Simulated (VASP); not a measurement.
# AlGaN2 (P4/mmm) in VASP: notebook, part 2 of 2

VASP 6.6.1.

## 3. G0W0 quasiparticle levels, PBE

The input, POSCAR:

```
AlGaN2
1.0
    2.9225649810      0.0000000000      0.0000000000
    0.0000000000      2.9225649810      0.0000000000
    0.0000000000      0.0000000000      4.1372294600
Al N Ga
1 2 1
Direct
    0.0000000000      0.0000000000      0.0000000000
    0.0000000000      0.0000000000      0.5000000000
    0.5000000000      0.5000000000      0.0000000000
    0.5000000000      0.5000000000      0.5000000000
```

The input, INCAR.step1:

```
PREC = Accurate
ENCUT = 500
EDIFF = 1E-8
ISMEAR = 0
SIGMA = 0.01
LREAL = False
LASPH = True
NELM = 80
ALGO = Normal
LWAVE = True
LCHARG = False
GGA = PE
```

The input, INCAR.step2:

```
PREC = Accurate
ENCUT = 500
EDIFF = 1E-8
ISMEAR = 0
SIGMA = 0.01
LREAL = False
LASPH = True
NELM = 1
ALGO = Exact
LWAVE = True
LCHARG = False
GGA = PE
NBANDS = 70
LOPTICS = True
ISTART = 1
```

The input, INCAR.step3:

```
PREC = Accurate
ENCUT = 500
EDIFF = 1E-8
ISMEAR = 0
SIGMA = 0.01
LREAL = False
LASPH = True
ALGO = EVGW0
LWAVE = False
LCHARG = False
GGA = PE
NELMGW = 1
NBANDS = 70
ENCUTGW = 80.0
NOMEGA = 48
PRECFOCK = Fast
ISTART = 1
NBANDSGW = 21
```

The input, KPOINTS:

```
Automatic mesh
0
Gamma
  4 4 4
```

Potentials or basis: VASP PAW PBE potentials, release 64 (Al_GW, N_GW, Ga_d_GW).

Started as:

```bash
cat potpaw_PBE.64/Al_GW/POTCAR potpaw_PBE.64/N_GW/POTCAR potpaw_PBE.64/Ga_d_GW/POTCAR > POTCAR
cp INCAR.step1 INCAR
mpirun -np 1 vasp_std > vasp.out
cp INCAR.step2 INCAR
mpirun -np 1 vasp_std > vasp.out
cp INCAR.step3 INCAR
mpirun -np 1 vasp_std > vasp.out
```

OUTCAR:

```text
PREC = Accurate
   ENCUT = 500
   EDIFF = 1E-8
   ISMEAR = 0
   LREAL = False
   LASPH = True
   GGA = PE
   NELMGW = 1
   ENCUTGW = 80.0
   PRECFOCK = Fast
   ISTART = 1

 ion  position               nearest neighbor table
   1  0.000  0.000  0.000-   3 2.07   3 2.07   3 2.07   3 2.07   2 2.07   2 2.07
   2  0.000  0.000  0.500-   4 2.07   4 2.07   4 2.07   4 2.07   1 2.07   1 2.07
   3  0.500  0.500  0.000-   1 2.07   1 2.07   1 2.07   1 2.07   4 2.07   4 2.07
   4  0.500  0.500  0.500-   2 2.07   2 2.07   2 2.07   2 2.07   3 2.07   3 2.07

  LATTYP: Found a simple tetragonal cell.
 ALAT       =     2.9225649810
 C/A-ratio  =     1.4156159014

  Lattice vectors:

 A1 = (   2.9225649810,   0.0000000000,   0.0000000000)
 A2 = (   0.0000000000,   2.9225649810,   0.0000000000)
 A3 = (   0.0000000000,   0.0000000000,   4.1372294600)

Analysis of symmetry for initial positions (statically):
=====================================================================
 Subroutine PRICEL returns:
 Original cell was already a primitive cell.

 Routine SETGRP: Setting up the symmetry group for a
 simple tetragonal supercell.

 Subroutine GETGRP returns: Found 16 space group operations
 (whereof 16 operations were pure point group operations)
 out of a pool of 16 trial point group operations.

The static configuration has the point symmetry D_4h.

Analysis of symmetry for dynamics (positions and initial velocities):
=====================================================================
 Subroutine PRICEL returns:
 Original cell was already a primitive cell.

 Routine SETGRP: Setting up the symmetry group for a
 simple tetragonal supercell.

 Subroutine GETGRP returns: Found 16 space group operations
 (whereof 16 operations were pure point group operations)
 out of a pool of 16 trial point group operations.

The dynamic configuration has the point symmetry D_4h.

[... 86 lines left out ...]
   PREC   = accura    normal or accurate (medium, high low for compatibility)
   ISTART =      1    job   : 0-new  1-cont  2-samecut
   ICHARG =      0    charge: 1-file 2-atom 10-const
   ISPIN  =      1    spin polarized calculation?
   LNONCOLLINEAR =      F non collinear calculations
   LSORBIT =      F    spin-orbit coupling
   LASPH  =      T    aspherical Exc in radial PAW
   ENCUT  =  500.0 eV  36.75 Ry    6.06 a.u.   5.33  5.33  7.54*2*pi/ulx,y,z
   NELM   =     60;   NELMIN=  2; NELMDL=  0     # of ELM steps
   EDIFF  = 0.1E-07   stopping-criterion for ELM
   LREAL  =      F    real-space projection
   EDIFFG = 0.1E-06   stopping-criterion for IOM
   NSW    =      0    number of steps for IOM
   IBRION =     -1    ionic relax: 0-MD 1-quasi-New 2-CG
   NFREE  =      0    steps in history (QN), initial steepest desc. (CG)
   ISIF   =      0    stress and relaxation
   ISYM   =      3    0-nonsym 1-usesym 2-fastsym
   POTIM  = 0.5000    time-step for ionic-motion
   TEBEG  =    0.0;   TEEND  =   0.0 temperature during run
   PSTRESS=    0.0 pullay stress
   NELECT =      26.0000    total number of electrons
   NUPDOWN=      -1.0000    fix difference up-down
   EMIN   =  10.00;   EMAX   =-10.00  energy-range for DOS
   EFERMI =   0.00;   METHOD = LEGACY
   ISMEAR =     0;   SIGMA  =   0.01  broadening in eV -4-tet -1-fermi 0-gaus
   EFERMI_NEDOS =   21; number of points for ismear=-14 and -15
   IALGO  =     38    algorithm
   IMIX   =      4    mixing-type and parameters
     AMIX     =   0.40;   BMIX     =  1.00
     AMIX_MAG =   1.60;   BMIX_MAG =  1.00
  volume/ion in A,a.u.               =       8.83        59.62
  Fermi-wavevector in a.u.,A,eV,Ry     =   1.477928  2.792879 29.718816  2.184271
  Thomas-Fermi vector in A             =   2.592272
   LORBIT       =      0    0 simple, 1 ext, 2 COOP (PROOUT), +10 PAW based schemes
   GGA     = PE    functional components
   LHFCALC =     T    Hartree Fock is set to
   PRECFOCK=fast      Normal, Fast or Accurate (Low or Medium for compatibility)
   ENCUT4O =  -1.0   cutoff for four orbital integrals eV
   NKREDX  =     1    reduce k-point grid by
   NKREDY  =     1    reduce k-point grid by
   NKREDZ  =     1    reduce k-point grid by
   AEXX    =    1.0000 exact exchange contribution
   HFSCREEN=    0.0000 screening length (either q_TF or 0.3 A-1)
   HFSCREENC=   0.0000 screening length for correlation (either q_TF or 0.3 A-1)
   ENCUTFOCK=  -1.0 apply spherical cutoff to Coloumb kernel
   IVDW    =     0    specifies the selected vdW correction
   LEPSILON=     F    determine dielectric tensor
   LRPA    =     F    only Hartree local field effects (RPA)
   LRPAFORCE           =     F    calculate RPA forces
   ENCUTGW             =  80.0    cutoff for response function in eV
   ENCUTGWSOFT         =  64.0    soft cutoff for Coulomb kernel in GW response function in eV
   ENCUTLF             =  -1.0    cutoff for local field effects
   NELMGW              =     1    number of iterations in solving QP/BSE equation
   NELMHF              =     1    number of iterations in the inner HF iteration
   NKREDLFX            =     1    NKREDLFY  =   1   NKREDLFZ  =   1
 non-spin polarized calculation
 Gauss-broadening in eV      SIGMA  =   0.01
  energy-cutoff  :      500.00
  volume of cell :       35.34
 maximum number of plane-waves:       928
 NGX is ok and might be reduce to    24
  NGX = 12; NGY = 12; NGZ = 18
   NGX = 11   NGY = 11   NGZ = 15
 maximum number of plane-waves:        68
 NGX is ok and might be reduce to    10

 QP shifts <psi_nk| G(iteration)W_0 |psi_nk>: iteration 1
 for sc-GW calculations column KS-energies equals QP-energies in previous step
 and V_xc(KS)=  KS-energies - (<T + V_ion + V_H > + <T+V_H+V_ion>^1  + <V_x>^1)

 k-point   1 :       0.0000    0.0000    0.0000
  band No.  KS-energies  QP-energies   sigma(KS)   V_xc(KS)     V^pw_x(r,r')   Z            occupation Imag(sigma)

      1      -9.2580     -10.2834     -16.0358     -14.5996     -24.6386       0.7140       2.0000       1.3604
      2      -7.0500      -9.4271     -22.3948     -19.1144     -31.1226       0.7247       2.0000       0.6284
      3      -5.7968      -9.3755     -26.2685     -21.4508     -34.6797       0.7428       2.0000       0.2039
      4      -5.5201      -9.1933     -26.7140     -21.8033     -35.1703       0.7480       2.0000       0.2007
      5      -5.5201      -9.1933     -26.7140     -21.8033     -35.1703       0.7480       2.0000       0.2007
      6      -5.5053      -9.2639     -26.9503     -21.9179     -35.5712       0.7469       2.0000       0.2523
[... 438 lines left out ...]
     20      19.3227      20.5629     -12.7958     -14.3858      -7.6017       0.7800       0.0000      -0.1592
     21      19.4926      20.5309     -10.2111     -11.5263      -4.6834       0.7895       0.0000      -0.1897
```

OUTCAR.step1:

```text
PREC = Accurate
   ENCUT = 500
   EDIFF = 1E-8
   ISMEAR = 0
   LREAL = False
[... 580 lines left out ...]
      0.00000      0.00000      0.00000         0.000000      0.000000      0.000000
      0.00000      0.00000      2.06861         0.000000      0.000000      0.000000
      1.46128      1.46128      0.00000         0.000000      0.000000      0.000000
      1.46128      1.46128      2.06861         0.000000      0.000000      0.000000
 -----------------------------------------------------------------------------------
    total drift:                                0.000000     -0.000000     -0.000000

  FREE ENERGIE OF THE ION-ELECTRON SYSTEM (eV)
  ---------------------------------------------------
  free  energy   TOTEN  =       -25.5285925679 eV

  energy  without entropy=      -25.5285925679  energy(sigma->0) =      -25.52859257
```

OUTCAR.step2:

```text
PREC = Accurate
   ENCUT = 500
   EDIFF = 1E-8
   ISMEAR = 0
   LREAL = False
[... 1060 lines left out ...]
     0.00000     7.76024     7.76024     6.92672     0.00000    -0.00000    -0.00000
     1.06272     7.97669     7.97669     7.11470     0.00000    -0.00000    -0.00000
     2.12543     9.40115     9.40115     8.41878     0.00000    -0.00000    -0.00000
     3.18815     9.06184     9.06184     7.94548     0.00000    -0.00000    -0.00000
     4.25086    10.35821    10.35821     9.24413     0.00000    -0.00000    -0.00000
     5.31358    13.84145    13.84145    15.26000     0.00000    -0.00000    -0.00000
[... 92 lines left out ...]
   104.14607     0.92411     0.92411     0.92617    -0.00000     0.00000    -0.00000
   105.20879     0.92593     0.92593     0.92795    -0.00000     0.00000    -0.00000
```

Wall time 3 min (1 thread of Intel Xeon Platinum 8559C (Emerald Rapids), shared host); peak memory 0.48 GiB.

What came out:

- Quasiparticle gap: 2.33 eV
- Least direct quasiparticle gap: 3.35 eV
- Band gap of the starting levels on the mesh: 1.15 eV
- Least direct gap of the starting levels on the mesh: 2.30 eV

Caveat: the k points lie up to 0.54 Å⁻¹ apart; bands, screening cutoff and mesh are small and nothing is extrapolated, so the quasiparticle values aren't converged.
